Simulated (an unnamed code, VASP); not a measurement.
**TaBr: VASP beside the unnamed code**

```
CELL_PARAMETERS angstrom
4.62795 0.00000 0.00000
0.00000 4.62795 0.00000
0.00000 0.00000 3.44354
ATOMIC_POSITIONS crystal
Br 0.00000 0.50000 0.50000
Br 0.50000 0.00000 0.50000
Ta 0.00000 0.00000 0.00000
Ta 0.50000 0.50000 0.00000
```

The cell was built by a generator and needn't be a form met in nature.

Alike in both runs: task single point; functional PBE; k mesh 4 × 4 × 5; occupations methfessel-paxton of order 1, width 0.1496 eV; no spin polarisation.

|  | VASP | unnamed code |
| --- | --- | --- |
| version | VASP 6.6.1 | unnamed code |
| potentials or method | VASP PAW PBE potentials, release 64 (Br, Ta_pv) | PAW plane waves |
| plane-wave cutoff (eV) | 520 | 420 |
| valence electrons in the cell | 36 | 40 |

```tsv
	VASP	unnamed code	unnamed code less VASP
gap on the k mesh at the Fermi level (eV)	none	none	-
pressure (GPa)	-2.4	-2.5	-0.09
largest component of the traceless stress (GPa)	1.65	1.63	-0.019
```

A gap of «none» marks a metal or a gap that the smearing closes. The two sets of potentials don't hold the same shells in valence.

Caveats: the k mesh is coarse (spacing up to 0.36 Å⁻¹), so the values aren't converged. The runs have no spin-orbit coupling, so splittings on Ta are missing.

Run times:

|  | VASP | unnamed code |
| --- | --- | --- |
| wall time | not given | 2.1 s |
| run on | 1 core | 1 thread |
| processor | Intel Xeon 6975P-C (Granite Rapids) | Intel Xeon Platinum 8488C (Sapphire Rapids) |
| launch command | `mpirun -np 1 vasp_std > vasp.out` | `dft run input.yaml --threads 1 --pin off --max-ram 2560MiB --backend cpu --events-out ev --progress --plain --runs-dir out` |

Each run was timed once on a host shared with other jobs, which can slow it. A time includes anything else that the run computed. The unnamed code was a development build.
